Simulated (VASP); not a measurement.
These are PBEsol GGA, VASP's PBE PAW potentials (set 64) (plane waves; VASP) values and carry that method's errors.

A VASP calculation is set up with these files.

**POSCAR**
```
CaGaGeH
4.1007650
  0.9999999574   0.0000000000   0.0000000000
 -0.4999999787   0.8660254702   0.0000000000
  0.0000000000   0.0000000000   1.1261888056
Ca Ga Ge H
1 1 1 1
direct
  0.3333330000   0.6666670000   0.9960724909
  0.0000000000   0.0000000000   0.5621550616
  0.6666670000   0.3333330000   0.4227364994
  0.0000000000   0.0000000000   0.9378359481
```

KPOINTS:
```
Automatic mesh
0
Gamma
14 14 11
0 0 0
```

INCAR:
```
! general
SYSTEM   =  CaGaGeH
PREC     =  Accurate
ENCUT    =  400   ! plane-wave cut-off (eV)
LREAL    =  F   ! projection in real space or not
LASPH    =  T   ! aspherical one-centre terms
NBANDS   =  69

! electronic loop
EDIFF    =  1E-7   ! SCF stop (eV)
NELM     =  100
ALGO     =  Normal
LMAXMIX  =  4   ! l cut-off of mixed one-centre charges

! smearing
ISMEAR   =  0   ! Gaussian
SIGMA    =  0.01   ! width (eV)

! functional
GGA      =  PS

! output
LWAVE    =  F
LCHARG   =  F
NEDOS    =  1001   ! DOS grid

! other
LOPTICS  =  T
CSHIFT   =  0.1
```

POTCAR, in this order: Ca_sv Ga_d Ge_d H (PBE.64 set). Program: vasp_std.

What VASP printed:

File OSZICAR:
```
       N       E                     dE             d eps       ncg     rms          rms(c)
DAV:   1     0.334355436009E+03    0.33436E+03   -0.10446E+04 45904   0.958E+02
DAV:   2     0.340971443106E+02   -0.30026E+03   -0.26632E+03 30976   0.330E+02
DAV:   3    -0.137882947288E+02   -0.47885E+02   -0.46937E+02 35459   0.715E+01
DAV:   4    -0.160081383231E+02   -0.22198E+01   -0.21907E+01 46537   0.148E+01
DAV:   5    -0.160342587766E+02   -0.26120E-01   -0.26107E-01 35870   0.140E+00    0.533E+00
DAV:   6    -0.157104797389E+02    0.32378E+00   -0.10578E-01 43966   0.290E+00    0.290E+00
DAV:   7    -0.156168822850E+02    0.93597E-01   -0.86974E-02 41179   0.135E+00    0.491E-01
DAV:   8    -0.156163817019E+02    0.50058E-03   -0.23709E-02 36968   0.493E-01    0.195E-01
DAV:   9    -0.156162605690E+02    0.12113E-03   -0.84281E-04 41339   0.990E-02    0.382E-02
DAV:  10    -0.156162820489E+02   -0.21480E-04   -0.96228E-05 36295   0.254E-02    0.202E-02
DAV:  11    -0.156162901416E+02   -0.80927E-05   -0.60214E-06 39032   0.715E-03    0.391E-03
DAV:  12    -0.156162905596E+02   -0.41800E-06   -0.72983E-07 36518   0.375E-03    0.128E-03
DAV:  13    -0.156162906515E+02   -0.91864E-07   -0.37659E-08 29016   0.789E-04
   1 F= -.15616291E+02 E0= -.15616291E+02  d E =-.489230E-15
 imaginary and real dielectric function
```

### OUTCAR
```
------------------------ aborting loop because EDIFF is reached ----------------------------------------
  FORCE on cell =-STRESS in cart. coord.  units (eV):
  Direction    XX          YY          ZZ          XY          YZ          ZX
  --------------------------------------------------------------------------------------
  Total       -0.0274837     -0.0274837      0.1149221      0.0000000      0.0000000      0.0000000
  in kB       -0.6547114     -0.6547116      2.7376481      0.0000000      0.0000000      0.0000000
  external PRESSURE =       0.4760750 kB  Pullay stress =       0.0000000 kB
  volume of cell :       67.26
      direct lattice vectors                 reciprocal lattice vectors
     4.100764825  0.000000000  0.000000000     0.243856949  0.140790859  0.000000000
    -2.050382413  3.551366937  0.000000000     0.000000000  0.281581717  0.000000000
     0.000000000  0.000000000  4.618235637     0.000000000  0.000000000  0.216532910
  FREE ENERGIE OF THE ION-ELECTRON SYSTEM (eV)
  ---------------------------------------------------
  free  energy   TOTEN  =       -15.6162906515 eV

  energy  without entropy=      -15.6162906515  energy(sigma->0) =      -15.61629065

 plasma frequency squared (from intraband transitions) (eV^2)
  --------------------------------------------------------------------------------------
       0.000      -0.000       0.000
      -0.000       0.000       0.000
       0.000       0.000       0.000

 plasma frequency squared (from interband transitions, int dw w eps(2)(w)) (eV^2)
  --------------------------------------------------------------------------------------
     376.001       0.000      -0.000       0.000      -0.000       0.000
      -0.000      -0.000     376.002       0.000       0.000       0.000
      -0.000      -0.000       0.000      -0.000     375.619       0.000
```
(Selected blocks of OUTCAR.)

The structure comes from a computed database's CaGaGeH entry (P3m1); how it stands against other phases isn't given here. It was relaxed first, which changed the volume by -6 %.
